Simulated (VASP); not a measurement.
# KVF3 (P1) in VASP: single point with PBE+U

Aim: the single point of KVF3 with PBE+U.

Everything below comes from runs of VASP 6.6.1. Logs are shortened: lines on timing, memory, paths and dates and some standing lists are left out, and cuts for length are marked.

## (1) The structure

The typed cell holds 5 atoms: a = 4.214 Å, b = 4.311 Å, c = 4.140 Å, α = 88.69°, β = 89.25°, γ = 90.11°.

The cell was built by a generator and needn't be a form met in nature.

## (2) Single point, PBE+U

The input, INCAR:

```
SYSTEM = KVF3
PREC = Accurate
ENCUT = 520
EDIFF = 1E-6
ISMEAR = -1
SIGMA = 0.034
LREAL = .FALSE.
LASPH = .TRUE.
NELM = 150
ALGO = Normal
ISIF = 2
LWAVE = .FALSE.
LCHARG = .FALSE.
LMAXMIX = 4
LDAU = .TRUE.
LDAUTYPE = 2
LDAUL = 2 -1 -1
LDAUU = 2.23 0 0
LDAUJ = 0 0 0
LDAUPRINT = 1
GGA = PE
NBANDS = 30
```

The input, KPOINTS:

```
Automatic mesh
0
Gamma
  4 4 4
  0.5 0.5 0
```

The input, POSCAR:

```
KVF3
1.0
    4.2139550000     -0.0042990000      0.0271860000
   -0.0042990000      4.3111760000      0.0482100000
    0.0271860000      0.0482100000      4.1398450000
V F K
1 3 1
Direct
    0.4987020000      0.4838260000      0.4877230000
    0.5102200000      0.5019070000      0.0561290000
    0.0229740000      0.4929490000      0.5427230000
    0.4504750000      0.0533910000      0.5244620000
    0.0184210000      0.0170250000      0.9670590000
```

Potentials or basis: VASP PAW PBE potentials, release 64 (V_sv, F, K_sv).

Run with:

```sh
cat potpaw_PBE.64/V_sv/POTCAR potpaw_PBE.64/F/POTCAR potpaw_PBE.64/K_sv/POTCAR > POTCAR
mpirun -np 1 vasp_std > vasp.out
```

OUTCAR:

```text
SYSTEM = KVF3
   PREC = Accurate
   ENCUT = 520
   EDIFF = 1E-6
   ISMEAR = -1
   LREAL = .FALSE.
   LASPH = .TRUE.
   NELM = 150
   ISIF = 2
   GGA = PE

 ion  position               nearest neighbor table
   1  0.499  0.484  0.488-   2 1.79   4 1.87   3 2.02   3 2.22   2 2.36
   2  0.510  0.502  0.056-   1 1.79   1 2.36
   3  0.023  0.493  0.543-   1 2.02   1 2.22   5 2.67
   4  0.450  0.053  0.524-   1 1.87   5 2.57
   5  0.018  0.017  0.967-   4 2.57   3 2.67

  LATTYP: Found a triclinic cell.
 ALAT       =     5.8690506817
 B/A-ratio  =     0.7054317953
 C/A-ratio  =     1.0282217987
 COS(alpha) =     0.0072206702
 COS(beta)  =     0.5074815990
 COS(gamma) =     0.6960940479

  Lattice vectors:

 A1 = (  -4.1867690000,   0.0525090000,   4.1126590000)
 A2 = (   0.0271860000,   0.0482100000,   4.1398450000)
 A3 = (  -4.2182540000,   4.3154750000,   0.0210240000)

Analysis of symmetry for initial positions (statically):
=====================================================================
 Subroutine PRICEL returns:
 Original cell was already a primitive cell.

 Routine SETGRP: Setting up the symmetry group for a
 triclinic supercell.

 Subroutine GETGRP returns: Found  1 space group operations
 (whereof  1 operations were pure point group operations)
 out of a pool of  2 trial point group operations.

The static configuration has the point symmetry C_1 .

Analysis of symmetry for dynamics (positions and initial velocities):
=====================================================================
 Subroutine PRICEL returns:
 Original cell was already a primitive cell.

 Routine SETGRP: Setting up the symmetry group for a
 triclinic supercell.

 Subroutine GETGRP returns: Found  1 space group operations
 (whereof  1 operations were pure point group operations)
 out of a pool of  2 trial point group operations.

The dynamic configuration has the point symmetry C_1 .

 Subroutine INISYM returns: Found  1 space group operations
 (whereof  1 operations are pure point group operations),
 and found     1 'primitive' translations

----------------------------------------------------------------------------------------

                                     Primitive cell

  volume of cell :      75.1959

  direct lattice vectors                    reciprocal lattice vectors
     4.213955000 -0.004299000  0.027186000     0.237317091  0.000254107 -0.001561400
    -0.004299000  4.311176000  0.048210000     0.000254107  0.231985754 -0.002703227
     0.027186000  0.048210000  4.139845000    -0.001561400 -0.002703227  0.241596671

  length of vectors
     4.214044886  4.311447691  4.140214959     0.237322363  0.232001642  0.241616839

  position of ions in fractional coordinates (direct lattice)
     0.498702000  0.483826000  0.487723000
     0.510220000  0.501907000  0.056129000
     0.022974000  0.492949000  0.542723000
     0.450475000  0.053391000  0.524462000
     0.018421000  0.017025000  0.967059000

  ion indices of the primitive-cell ions
   primitive index   ion index
                 1           1
                 2           2
                 3           3
                 4           4
                 5           5

----------------------------------------------------------------------------------------

 KPOINTS: Automatic mesh

Automatic generation of k-mesh.
 Grid dimensions read from file:
 generate k-points for:    4    4    4

 Generating k-lattice:

  Cartesian coordinates                     Fractional coordinates (reciprocal lattice)
     0.059329273  0.000063527 -0.000390350     0.250000000  0.000000000 -0.000000000
     0.000063527  0.057996439 -0.000675807     0.000000000  0.250000000 -0.000000000
    -0.000390350 -0.000675807  0.060399168    -0.000000000 -0.000000000  0.250000000

  Length of vectors
     0.059330591  0.058000411  0.060404210

  Shift w.r.t. Gamma in fractional coordinates (k-lattice)
     0.500000000  0.500000000  0.000000000

 Subroutine IBZKPT returns following result:
 ===========================================

 Found     32 irreducible k-points:

 Following reciprocal coordinates:
            Coordinates               Weight
  0.125000  0.125000  0.000000      2.000000
  0.375000  0.125000  0.000000      2.000000
 -0.375000  0.125000  0.000000      2.000000
 -0.125000  0.125000  0.000000      2.000000
  0.125000  0.375000  0.000000      2.000000
  0.375000  0.375000  0.000000      2.000000
[... 16 lines left out ...]
 -0.375000 -0.125000  0.250000      2.000000
 -0.125000 -0.125000  0.250000      2.000000
 [... further k-points ...]
   k-points           NKPTS =     32   k-points in BZ     NKDIM =     32   number of bands    NBANDS=     30
   number of dos      NEDOS =    301   number of ions     NIONS =      5
   total plane-waves  NPLWV =  32768
   dimension x,y,z NGX =    32 NGY =   32 NGZ =   32
   dimension x,y,z NGXF=    64 NGYF=   64 NGZF=   64
   ions per type =               1   3   1
   NGX,Y,Z   is equivalent  to a cutoff of  12.62, 12.34, 12.85 a.u.
   NGXF,Y,Z  is equivalent  to a cutoff of  25.25, 24.68, 25.70 a.u.
 SYSTEM =  KVF3
   PREC   = accura    normal or accurate (medium, high low for compatibility)
   ISTART =      0    job   : 0-new  1-cont  2-samecut
   ICHARG =      2    charge: 1-file 2-atom 10-const
   ISPIN  =      1    spin polarized calculation?
   LNONCOLLINEAR =      F non collinear calculations
   LSORBIT =      F    spin-orbit coupling
   LASPH  =      T    aspherical Exc in radial PAW
   ENCUT  =  520.0 eV  38.22 Ry    6.18 a.u.   7.84  8.02  7.70*2*pi/ulx,y,z
   NELM   =    150;   NELMIN=  2; NELMDL= -5     # of ELM steps
   EDIFF  = 0.1E-05   stopping-criterion for ELM
   LREAL  =      F    real-space projection
   EDIFFG = 0.1E-04   stopping-criterion for IOM
   NSW    =      0    number of steps for IOM
   IBRION =     -1    ionic relax: 0-MD 1-quasi-New 2-CG
   NFREE  =      0    steps in history (QN), initial steepest desc. (CG)
   ISIF   =      2    stress and relaxation
   ISYM   =      2    0-nonsym 1-usesym 2-fastsym
   POTIM  = 0.5000    time-step for ionic-motion
   TEBEG  =    0.0;   TEEND  =   0.0 temperature during run
   PSTRESS=    0.0 pullay stress
   NELECT =      43.0000    total number of electrons
   NUPDOWN=      -1.0000    fix difference up-down
   EMIN   =  10.00;   EMAX   =-10.00  energy-range for DOS
   EFERMI =   0.00;   METHOD = LEGACY
   ISMEAR =    -1;   SIGMA  =   0.03  broadening in eV -4-tet -1-fermi 0-gaus
   EFERMI_NEDOS =   21; number of points for ismear=-14 and -15
   IALGO  =     38    algorithm
   IMIX   =      4    mixing-type and parameters
     AMIX     =   0.40;   BMIX     =  1.00
     AMIX_MAG =   1.60;   BMIX_MAG =  1.00
  volume/ion in A,a.u.               =      15.04       101.49
  Fermi-wavevector in a.u.,A,eV,Ry     =   1.358833  2.567823 25.122183  1.846428
  Thomas-Fermi vector in A             =   2.485633
   LORBIT       =      0    0 simple, 1 ext, 2 COOP (PROOUT), +10 PAW based schemes
 LDA+U is selected, type is set to LDAUTYPE =  2
   angular momentum for each species LDAUL =     2   -1   -1
   U (eV)           for each species LDAUU =   2.2  0.0  0.0
   J (eV)           for each species LDAUJ =   0.0  0.0  0.0
   GGA     = PE    functional components
   LHFCALC =     F    Hartree Fock is set to
   AEXX    =    0.0000 exact exchange contribution
   IVDW    =     0    specifies the selected vdW correction
   LEPSILON=     F    determine dielectric tensor
   LRPA    =     F    only Hartree local field effects (RPA)
 non-spin polarized calculation
  energy-cutoff  :      520.00
  volume of cell :       75.20
 maximum number of plane-waves:      2037
   NGX = 15   NGY = 17   NGZ = 15

atom =   1  type =  1  l = 2

 onsite density matrix

spin component  1

  0.8167 -0.0400  0.0085  0.1336  0.0427
 -0.0400  0.1478 -0.0131 -0.0155  0.0078
  0.0085 -0.0131  0.1460  0.0163  0.0114
  0.1336 -0.0155  0.0163  0.4071  0.0203
  0.0427  0.0078  0.0114  0.0203  0.1045

spin component  2

  0.8167 -0.0400  0.0085  0.1336  0.0427
 -0.0400  0.1478 -0.0131 -0.0155  0.0078
  0.0085 -0.0131  0.1460  0.0163  0.0114
  0.1336 -0.0155  0.0163  0.4071  0.0203
  0.0427  0.0078  0.0114  0.0203  0.1045

 occupancies and eigenvectors

  o =  0.0957  v = -0.0600 -0.2596 -0.2565 -0.0341  0.9285  0.0000  0.0000  0.0000  0.0000  0.0000      0.0000  0.0000  0.0000  0.0000  0.0000  0.0000  0.0000  0.0000  0.0000  0.0000
  o =  0.0957  v =  0.0000  0.0000  0.0000  0.0000  0.0000 -0.0600 -0.2596 -0.2565 -0.0341  0.9285      0.0000  0.0000  0.0000  0.0000  0.0000  0.0000  0.0000  0.0000  0.0000  0.0000
  o =  0.1387  v =  0.0144  0.6492  0.6660 -0.0377  0.3651  0.0000  0.0000  0.0000  0.0000  0.0000      0.0000  0.0000  0.0000  0.0000  0.0000  0.0000  0.0000  0.0000  0.0000  0.0000
  o =  0.1387  v =  0.0000  0.0000  0.0000  0.0000  0.0000  0.0144  0.6492  0.6660 -0.0377  0.3651      0.0000  0.0000  0.0000  0.0000  0.0000  0.0000  0.0000  0.0000  0.0000  0.0000
  o =  0.1572  v =  0.0000  0.0000  0.0000  0.0000  0.0000 -0.0376 -0.7122  0.6975 -0.0688 -0.0114      0.0000  0.0000  0.0000  0.0000  0.0000  0.0000  0.0000  0.0000  0.0000  0.0000
  o =  0.1572  v = -0.0376 -0.7122  0.6975 -0.0688 -0.0114  0.0000  0.0000  0.0000  0.0000  0.0000      0.0000  0.0000  0.0000  0.0000  0.0000  0.0000  0.0000  0.0000  0.0000  0.0000
  o =  0.3685  v =  0.0000  0.0000  0.0000  0.0000  0.0000  0.2900  0.0172 -0.0614 -0.9545 -0.0285      0.0000  0.0000  0.0000  0.0000  0.0000  0.0000  0.0000  0.0000  0.0000  0.0000
  o =  0.3685  v =  0.2900  0.0172 -0.0614 -0.9545 -0.0285  0.0000  0.0000  0.0000  0.0000  0.0000      0.0000  0.0000  0.0000  0.0000  0.0000  0.0000  0.0000  0.0000  0.0000  0.0000
  o =  0.8621  v = -0.9543  0.0594 -0.0199 -0.2858 -0.0611  0.0000  0.0000  0.0000  0.0000  0.0000      0.0000  0.0000  0.0000  0.0000  0.0000  0.0000  0.0000  0.0000  0.0000  0.0000
  o =  0.8621  v =  0.0000  0.0000  0.0000  0.0000  0.0000 -0.9543  0.0594 -0.0199 -0.2858 -0.0611      0.0000  0.0000  0.0000  0.0000  0.0000  0.0000  0.0000  0.0000  0.0000  0.0000

 number of electron      43.0000006 magnetization

 Free energy of the ion-electron system (eV)
  ---------------------------------------------------
  ext. energy  EPLUGINS =         0.00000000
  ---------------------------------------------------
  free energy    TOTEN  =       -24.07608278 eV

  energy without entropy =      -24.05753768  energy(sigma->0) =      -24.06681023

 E-fermi :   5.1077     XC(G=0):  -9.3517

 val. band max:        5.0920041804   @ k =   0.3750   0.1250   0.0000
 cond. band min:       5.1167054169   @ k =  -0.3750   0.1250   0.0000
 fundamental gap:      0.0247012365
 Fermi energy:         5.1076753538

 k-point     1 :       0.1250    0.1250    0.0000
  band No.  band energies     occupation
      1     -60.0801      2.00000
      2     -35.0116      2.00000
      3     -33.8774      2.00000
      4     -33.2957      2.00000
      5     -27.4245      2.00000
      6     -22.0942      2.00000
[... 22 lines left out ...]
     29      10.5938      0.00000
     30      10.8963      0.00000

 k-point     2 :       0.3750    0.1250    0.0000
  band No.  band energies     occupation
      1     -60.0799      2.00000
      2     -35.0112      2.00000
      3     -33.8774      2.00000
      4     -33.3138      2.00000
      5     -27.4162      2.00000
      6     -22.0897      2.00000
[... 22 lines left out ...]
     29      10.2946      0.00000
     30      10.8435      0.00000

 k-point     3 :      -0.3750    0.1250    0.0000
  band No.  band energies     occupation
      1     -60.0799      2.00000
      2     -35.0112      2.00000
      3     -33.8773      2.00000
      4     -33.3138      2.00000
      5     -27.4162      2.00000
      6     -22.0895      2.00000
[... 22 lines left out ...]
     29      10.2996      0.00000
     30      10.8034      0.00000

 k-point     4 :      -0.1250    0.1250    0.0000
  band No.  band energies     occupation
      1     -60.0801      2.00000
      2     -35.0116      2.00000
      3     -33.8774      2.00000
      4     -33.2957      2.00000
      5     -27.4246      2.00000
      6     -22.0939      2.00000
[... 616 lines left out ...]
     29      10.2314      0.00000
     30      10.5111      0.00000

 k-point    23 :      -0.3750   -0.1250    0.2500
  band No.  band energies     occupation
      1     -60.0797      2.00000
      2     -35.0262      2.00000
      3     -33.8784      2.00000
      4     -33.3134      2.00000
      5     -27.4108      2.00000
      6     -21.9937      2.00000
[... 22 lines left out ...]
     29      10.3357      0.00000
     30      10.7241      0.00000

 k-point    24 :      -0.1250   -0.1250    0.2500
  band No.  band energies     occupation
      1     -60.0798      2.00000
      2     -35.0266      2.00000
      3     -33.8784      2.00000
      4     -33.2953      2.00000
      5     -27.4179      2.00000
      6     -21.9962      2.00000
[... 22 lines left out ...]
     29      10.5905      0.00000
     30      10.8646      0.00000

 [... further k-points ...]
[... 5 lines left out ...]
  --------------------------------------------------------------------------------------
  -------------------------------------------------------------------------------------
  Total        1.8921236      3.3573554      4.1382002      0.4553520     -1.4939716     -0.8839195
  in kB       40.3149222     71.5341863     88.1714175      9.7020522    -31.8316153    -18.8334133
  external PRESSURE =      66.6735086 kB  Pullay stress =       0.0000000 kB

 VOLUME and BASIS-vectors are now :
 -----------------------------------------------------------------------------
  energy-cutoff  :      520.00
  volume of cell :       75.20
      direct lattice vectors                 reciprocal lattice vectors
     4.213955000 -0.004299000  0.027186000     0.237317091  0.000254107 -0.001561400
    -0.004299000  4.311176000  0.048210000     0.000254107  0.231985754 -0.002703227
     0.027186000  0.048210000  4.139845000    -0.001561400 -0.002703227  0.241596671

 POSITION                                       TOTAL-FORCE (eV/Angst)
 -----------------------------------------------------------------------------------
      2.11269      2.10723      2.05598         1.028275      2.678026      3.646008
      2.14941      2.16432      0.27043         0.018331      0.313357     -3.820315
      0.10945      2.15126      2.27118        -1.065944      0.111030     -0.255016
      1.91231      0.25353      2.18601         0.256234     -2.929182      0.150571
      0.10384      0.11994      4.00480        -0.236896     -0.173231      0.278752
 -----------------------------------------------------------------------------------
    total drift:                               -0.001446      0.000734     -0.000011

  FREE ENERGIE OF THE ION-ELECTRON SYSTEM (eV)
  ---------------------------------------------------
  free  energy   TOTEN  =       -24.0760827775 eV

  energy  without entropy=      -24.0575376763  energy(sigma->0) =      -24.06681023
```

It took 2.5 min on 1 thread of Intel Xeon 6975P-C, shared host; peak memory 0.22 GiB.

Results:

| Item | Value |
| --- | --- |
| Free energy | -24.0761 eV |
| Pressure | 6.7 GPa |
| Largest force | 4.639 eV/Å |
| Band gap on the k mesh | none (metal or under the smearing width) |

Forces in eV/Å, atoms in the order of the input:
```
V    1.028  2.678  3.646
F    0.018  0.313 -3.820
F   -1.066  0.111 -0.255
F    0.256 -2.929  0.151
K   -0.237 -0.173  0.279
```

Eigenvalues of the final occupation matrices:
| site | spin | trace | eigenvalues |
| --- | --- | --- | --- |
| site 1 d | 1 | 1.62 | 0.10 0.14 0.16 0.37 0.86 |
| site 1 d | 2 | 1.62 | 0.10 0.14 0.16 0.37 0.86 |

Caveat: the k mesh is coarse (spacing up to 0.38 Å⁻¹), so the values aren't converged; an odd number of electrons without spin polarisation forces a metal; a magnetic or distorted state may lie lower; the run has no spin polarisation; U without spin polarisation on a metal has little footing.
